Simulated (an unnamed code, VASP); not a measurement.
**InGa3P4: VASP beside the unnamed code**

One calculation is typed for both programs; each brings its own data sets. How far apart do they land? The cell is generated by rule, not measured, and may not be a known phase. The cell is taken from a series of runs on this material, whose earlier steps may have relaxed, scaled, displaced or heated it; both programs get it as it stands.

Main program and level: unnamed code; plane waves, with VASP 6.6.1 beside it; LDA.

The structure was built from a prototype and need not be the compound's stable phase.

In doubt: the program warns that the response may not be converged on this k-mesh, which bears on the force constants and all frequencies.

### 1. Set-up

It takes space group P-43m (No. 215, cubic). Conventional cell: a = 5.501 Å, b = 5.501 Å, c = 5.501 Å, α = 90.00°, β = 90.00°, γ = 90.00°. Nearest to P lie 3 Ga at 2.35 Å and 1 In at 2.48 Å. Nearest to Ga lie 4 P at 2.35 Å. Nearest to In lie 4 P at 2.48 Å. Farther neighbours are not listed.

### 2. The unnamed code: zone-centre phonons, LDA

The unnamed code runs on its PAW soft_1 files.

Second derivatives magnify differences that forces hide, and they need a tight electronic threshold.

File input.yaml:

```yaml
crystal:
  lattice:
    - [5.5008926328, 0.0, 0.0]
    - [0.0, 5.5008926328, 0.0]
    - [0.0, 0.0, 5.5008926328]
  atoms:
    - { symbol: P, position: [0.2602139883, 0.2602139883, 0.2602139883] }
    - { symbol: P, position: [0.7397860117, 0.7397860117, 0.2602139883] }
    - { symbol: P, position: [0.7397860117, 0.2602139883, 0.7397860117] }
    - { symbol: P, position: [0.2602139883, 0.7397860117, 0.7397860117] }
    - { symbol: Ga, position: [0.5, 0.5, 0.0] }
    - { symbol: Ga, position: [0.5, 0.0, 0.5] }
    - { symbol: Ga, position: [0.0, 0.5, 0.5] }
    - { symbol: In, position: [0.0, 0.0, 0.0] }
kpoints:
  mp_grid: { grid: [6, 6, 6] }
hamiltonian:
  xc: lda
  pseudopotentials: { kind: paw, paw: { folder: soft_1 }, xc_functional: pbe }
scf:
  occupations: { method: fixed }
output:
  eigenvalues: true
phonons:
  method: dfpt
  dielectric: true
  rigid_motions: translations
```

On the command line:

```sh
dft run input.yaml --threads 4 --pin off --max-ram 16384MiB --backend cpu --events-out ev --progress --plain --runs-dir out
```

Numbers of over 12 decimals in the logs are rounded to 6 here.

Log:

```text
Engine: dft, aarch64-unknown-linux-gnu
Pseudopotentials: kind: paw
Pseudopotential: P, paw, valence charge 5, recommended cutoff 420 eV (normal), soft_1/P.paw
Pseudopotential: Ga, paw, valence charge 13, recommended cutoff 420 eV (normal), soft_1/Ga.paw
Pseudopotential: In, paw, valence charge 13, recommended cutoff 420 eV (normal), soft_1/In.paw
Functional definition: SPW92
  exchange = slater_x
  correlation = pw_c
Crystal: 8 atoms, lattice volume = 166.456 Å³
Basis set: ecut = 420 eV, 3239 PW (Γ), exchange–correlation on 80×80×80 points (8 copies of the dense FFT grid, shifted against one another)
Bands: 44, of which v1, the nominal top of the filled ones, is band 36 counted from 1 (35 counted from 0)
Symmetry: 24 space group operations
k-points: 112 of 216 (irreducible under 1 space group operation, time reversal used)
Non-local potential: P, projectors of the file, l = 0: 2, l = 1: 2, l = 2: 1
Non-local potential: Ga, projectors of the file, l = 0: 2, l = 1: 2, l = 2: 3, l = 3: 1
Non-local potential: In, projectors of the file, l = 0: 2, l = 1: 2, l = 2: 2, l = 3: 1
PAW form: soft (Blöchl's): semilocal exchange-correlation on the pseudo side does not see the compensation charge
PAW frozen core: P, regenerated for the run's functional, and the local potential with it (the file was generated under x = pbe(κ = 0.804, μ = 0.219515), c = pbe(β = 0.066725))
PAW frozen core: Ga, regenerated for the run's functional, and the local potential with it (the file was generated under x = pbe(κ = 0.804, μ = 0.219515), c = pbe(β = 0.066725))
PAW frozen core: In, regenerated for the run's functional, and the local potential with it (the file was generated under x = pbe(κ = 0.804, μ = 0.219515), c = pbe(β = 0.066725))
PAW one-centre angular grid: P, 110 points (default); XC on 64 Gauss nodes
PAW one-centre angular grid: Ga, 590 points (default); XC on 64 Gauss nodes
PAW one-centre angular grid: In, 590 points (default); XC on 64 Gauss nodes
Initial density: superposition of atomic densities (chi_scale 0.1, normalization cell, long waves kept (reshape's long-wave potential 0.01 eV rms))
Initial wavefunctions: pseudopotential atomic-orbital guess
Functional: x = slater, c = lda
SCF iter   1: F=—  HF=-19485.579813 eV  |F-HF|=—  |Δ(HF+E_count)|=         —  Δρ=4.10e-2  dr2=2.70e0  ethr=3.10e-3  ⟨swp⟩=6.0  Hψ=18425  notcnv=0  defer=555
preconditioner: auto → Resta (q_TF=auto, 2.373 Å⁻¹)  ε∞=4.2  [insulator: Δε(μ)=1.449 eV  Ē_g=13.670 eV  n_scr=32 (ndim 8)  ℏωp=24.4 eV  f_vac=0.000  ε∞_Penn≈4.2]
SCF iter   2: F=—  HF=-19484.948830 eV  |F-HF|=—  |Δ(HF+E_count)|=   6.31e-1  Δρ=2.36e-2  dr2=7.43e-1  ethr=3.10e-3  ⟨swp⟩=2.1  Hψ=7036  notcnv=0  defer=618
SCF iter   3: F=—  HF=-19484.794844 eV  |F-HF|=—  |Δ(HF+E_count)|=   1.54e-1  Δρ=5.21e-3  dr2=4.40e-2  ethr=1.03e-3  ⟨swp⟩=2.3  Hψ=8923  notcnv=0  defer=652
SCF iter   4: F=—  HF=-19484.755152 eV  |F-HF|=—  |Δ(HF+E_count)|=   3.97e-2  Δρ=2.06e-3  dr2=9.20e-3  ethr=6.11e-5  ⟨swp⟩=3.0  Hψ=9104  notcnv=0  defer=661
SCF iter   5: F=—  HF=-19484.752985 eV  |F-HF|=—  |Δ(HF+E_count)|=   2.17e-3  Δρ=7.66e-4  dr2=1.15e-3  ethr=1.28e-5  ⟨swp⟩=2.0  Hψ=8879  notcnv=0  defer=661
SCF iter   6: F=—  HF=-19484.753358 eV  |F-HF|=—  |Δ(HF+E_count)|=   3.73e-4  Δρ=2.36e-4  dr2=7.98e-5  ethr=1.59e-6  ⟨swp⟩=2.5  Hψ=7990  notcnv=0  defer=661
SCF iter   7: F=—  HF=-19484.753356 eV  |F-HF|=—  |Δ(HF+E_count)|=   2.58e-6  Δρ=3.22e-5  dr2=1.09e-6  ethr=1.11e-7  ⟨swp⟩=2.0  Hψ=6964  notcnv=0  defer=660
SCF iter   8: F=—  HF=-19484.753351 eV  |F-HF|=—  |Δ(HF+E_count)|=   4.70e-6  Δρ=1.02e-5  dr2=9.56e-8  ethr=1.51e-9  ⟨swp⟩=2.0  Hψ=8960  notcnv=0  defer=659
SCF iter   9: F=—  HF=-19484.753351 eV  |F-HF|=—  |Δ(HF+E_count)|=   1.39e-7  Δρ=1.32e-6  dr2=3.69e-9  ethr=1.33e-10  ⟨swp⟩=2.0  Hψ=8644  notcnv=0  defer=659
SCF iter  10: F=—  HF=-19484.753351 eV  |F-HF|=—  |Δ(HF+E_count)|=   1.40e-9  Δρ=3.28e-7  dr2=2.39e-10  ethr=5.13e-12  ⟨swp⟩=3.0  Hψ=9980  notcnv=0  defer=659
SCF iter  11: F=-19484.753351 eV  HF=-19484.753351 eV  |F-HF|=3.64e-12  |Δ(HF+E_count)|=  5.09e-11  Δρ=9.04e-8  dr2=1.96e-11  ethr=1.00e-12  ⟨swp⟩=17.8  Hψ=33967  notcnv=0
SCF 1 converged in 11 iterations: F = -19484.753351 eV  dr2 = 1.96e-11
  greatest PAW one-centre occupation: 0.995 electrons in one spin orbital (limit 2), on the Ga atom at site 6 (counted from 0), in its partial waves of l = 2
DFPT response loops at Γ: preconditioner auto → Resta (q_TF=auto, 2.373 Å⁻¹)  ε∞=7.1 (no band partly filled); β = 1.00, the filter's whole step (`scf.mixing.beta` (0.50) is not read by the response loops at its default; to damp them type it under 1.00, their step now; it binds the ground state too); Broyden in place of MSR1
── the response to a field inside a basis, on 8×8×8 k-points: an SCF that follows is theirs, and a resumed run solves both again ──
Bands: 37, of which v1, the nominal top of the filled ones, is band 36 counted from 1 (35 counted from 0)
k-points: 20 of 512 (time reversal used)
Initial density: handed on by an earlier stage of this run
Initial wavefunctions: pseudopotential atomic-orbital guess (no wavefunctions were taken with the density)
Eigensolver: Dense (20 Hₖ)
SCF iter   1: F=—  HF=-19484.617716 eV  |F-HF|=—  |Δ(HF+E_count)|=         —  Δρ=3.25e-4  dr2=7.34e-5  ethr=1.00e-1
preconditioner: auto → Resta (q_TF=auto, 2.373 Å⁻¹)  ε∞=4.8  [insulator: Δε(μ)=1.468 eV  Ē_g=12.531 eV  n_scr=32 (ndim 8)  ℏωp=24.4 eV  f_vac=0.003  ε∞_Penn≈4.8]
SCF iter   2: F=—  HF=-19484.617702 eV  |F-HF|=—  |Δ(HF+E_count)|=   1.36e-5  Δρ=1.56e-4  dr2=1.98e-5  ethr=1.02e-7
SCF iter   3: F=—  HF=-19484.617704 eV  |F-HF|=—  |Δ(HF+E_count)|=   2.05e-6  Δρ=7.05e-5  dr2=5.21e-6  ethr=2.76e-8
SCF iter   4: F=—  HF=-19484.617705 eV  |F-HF|=—  |Δ(HF+E_count)|=   3.79e-7  Δρ=1.34e-5  dr2=4.51e-7  ethr=7.24e-9
SCF iter   5: F=-19484.617705 eV  HF=-19484.617705 eV  |F-HF|=5.98e-9  |Δ(HF+E_count)|=   1.77e-9  Δρ=4.27e-6  dr2=2.60e-8  ethr=6.27e-10
SCF 1 converged in 5 iterations: F = -19484.617705 eV  dr2 = 2.60e-8
  greatest PAW one-centre occupation: 0.994 electrons in one spin orbital (limit 2), on the Ga atom at site 6 (counted from 0), in its partial waves of l = 2
DFPT response loops at Γ: preconditioner auto → Resta (q_TF=auto, 2.373 Å⁻¹)  ε∞=6.4 (no band partly filled); β = 1.00, the filter's whole step (`scf.mixing.beta` (0.50) is not read by the response loops at its default; to damp them type it under 1.00, their step now; it binds the ground state too); Broyden in place of MSR1
WARN: field response: ε∞ stands inside a basis, on 8×8×8 points; the force constants stand on the 6×6×6 k-mesh, whose period is 9.54 times the interband length at k = (0.0000, 0.0000, 0.0000), direct gap 1.177 eV, under 14: take them and everything formed from them as unconverged, and compare with a denser kpoints.mp_grid
SCF converged after 11 iterations
Free energy (F): -19484.753351 eV
Harris-Foulkes:  -19484.753351 eV  (|F-HF|=3.64e-12)
Internal energy: -19484.753351 eV  (E = F + TS)
E sigma→0 (E₀):  -19484.753351 eV
Fermi energy:    7.212676 eV
--- Per-component energies (eV) ---
  E_band       = -226.986326
  E_kinetic    = 835.565960
  E_local      = -6322.004064  (includes V_loc(G=0)·N_el)
  E_nonlocal   = 191.909177
  E_hartree    = 3559.791074
  E_xc         = -621.831004
  E_vxc        = -507.338690  (∫ρ·V_xc dr)
  E_paw        = -11934.609845  (= ΣΔE_a)
  E_vpaw       = -1544.700274  (= ΣTr[D̂ρ^β])
  E_aug_tail   = -0.000672  (compensation charges beyond the density's cutoff)
  E_ewald      = -5199.513363
  E_core_change = 5.939385  (= ΣΔE_core)
  E_smearing   = -0.000000  (= −TS)
  E_closure    = 0.000000  (closes the sum)
  Σ components = -19484.753351   (vs F -19484.753351, Δ=0.00e0)
--- Band table (eV; the first three rows and the last of 112) ---
  k-point 0: bands = [... 32 lower, 4.5595, 7.2127, 7.2127, 7.2127, 8.3898, 8.7162, 8.7162, 8.7162, ... 4 higher]
  k-point 1: bands = [... 32 lower, 4.6296, 6.3245, 6.9159, 6.9159, 8.6910, 8.9725, 9.2122, 9.2122, ... 4 higher]
  k-point 2: bands = [... 32 lower, 4.9589, 4.9825, 6.2634, 6.2634, 8.8624, 9.6166, 10.1888, 10.4670, ... 4 higher]
  k-point 111: bands = [... 32 lower, 5.9774, 6.3834, 6.3834, 6.3834, 8.5750, 8.5750, 8.5750, 9.1348, ... 4 higher]
--- Phonons (Γ-DFPT): 4 representative perturbations + reference, on 112 of 216 k-points (Σ response iterations 15) ---
  k mesh reduced under 1 symmetry operation, with k and −k counted as one. Each operation leaves every solved perturbation unchanged. A smaller set is not considered because the run solves the response to a homogeneous field
  ASR residual: 4.520e-5 → 0.000e0 eV/Å²; symmetrization residual: 1.526e-5 eV/Å²
  ASR residual per site (eV/Å²): 1.11e-5 1.11e-5 1.11e-5 1.11e-5 4.52e-5 4.52e-5 4.52e-5 2.99e-5
  Γ frequencies (cm⁻¹): 0.00 0.00 0.00 81.60 81.60 81.60 99.61 99.61 99.61 232.82 232.82 232.82 342.62 342.62 342.62 345.65 345.65 345.65 348.52 348.52 354.91 354.91 354.91 364.85
  ε∞ (high-frequency dielectric tensor):
       10.980076     0.000000     0.000000
        0.000000    10.980076    -0.000000
        0.000000    -0.000000    10.980076
  ε⁰ (static dielectric tensor: ions relaxed, cell fixed):
       13.117467    -0.000000    -0.000000
       -0.000000    13.117467    -0.000000
       -0.000000    -0.000000    13.117467
  ε⁰ − ε∞ (ionic part):
        2.137391    -0.000000    -0.000000
       -0.000000     2.137391     0.000000
       -0.000000     0.000000     2.137391
  softest optical mode at Γ: 81.60 cm⁻¹; the repairs (sum rule, projections) moved no ω² at Γ by more than (1.85 cm⁻¹)²
  Born effective charges Z* (e; rows j = field, columns β = displacement):
    site 0:
        -2.17606    0.08191    0.08191
         0.08191   -2.17606    0.08191
         0.08191    0.08191   -2.17606
    site 1:
        -2.17606    0.08191   -0.08191
         0.08191   -2.17606   -0.08191
        -0.08191   -0.08191   -2.17606
    site 2:
        -2.17606   -0.08191    0.08191
        -0.08191   -2.17606   -0.08191
         0.08191   -0.08191   -2.17606
    site 3:
        -2.17606   -0.08191   -0.08191
        -0.08191   -2.17606    0.08191
        -0.08191    0.08191   -2.17606
    site 4:
         2.04748    0.00000    0.00000
        -0.00000    2.04748   -0.00000
         0.00000   -0.00000    2.39239
    site 5:
[...]
site 6:
[...]
site 7:
[...]
Z* charge neutrality: 6.237e-3 e pre-enforcement
  solved inside a basis spanned on kpoints, on 8×8×8 k-points, its susceptibility summed on 10×10×10: ε∞ is read to err by 3.9e-2, Z* by 1.8e-2 e (field_mesh: kpoints solves on kpoints); Z* is corrected for what the basis lacks
  optical modes at Γ without the LO–TO term, one row a degenerate level:
      ω (cm⁻¹)  modes    IR ((D/Å)²/amu)
[...]
optical modes at Γ + LO–TO along q̂ = [1.0000, 0.0000, 0.0000]:
      ω (cm⁻¹)  modes    IR ((D/Å)²/amu)
[...]
optical modes at Γ + LO–TO along q̂ = [0.0000, 1.0000, 0.0000]:
      ω (cm⁻¹)  modes    IR ((D/Å)²/amu)
[...]
optical modes at Γ + LO–TO along q̂ = [0.0000, 0.0000, 1.0000]:
      ω (cm⁻¹)  modes    IR ((D/Å)²/amu)
[...]
232.95      1             0.0388
        342.62      3             0.0000
        345.65      2            34.5965
        348.52      2             0.0000
        353.43      1             0.2616
        354.91      2             4.8502
        364.85      1             0.0000
        378.89      1            19.4966
```

It took 3.4 min on 4 threads of Arm Neoverse V1, shared host; peak memory 3.4 GiB.

(Part 1 of 3 ends here.)

[Lines on the potential files, build, host, timing and source positions are cut from VASP's logs without a mark.]

[Logs are printed without paths, hosts, clocks, repeated set-up lines and the standing remarks that a program may print on its own settings, such as how far it seeks lower states.]

[Hosts, paths, dates, database ids (printed as entryN), source tags and the programs' standing remarks are cut or masked in the printed files.]

[VASP runs that did not converge can be left out without a line of their own.]
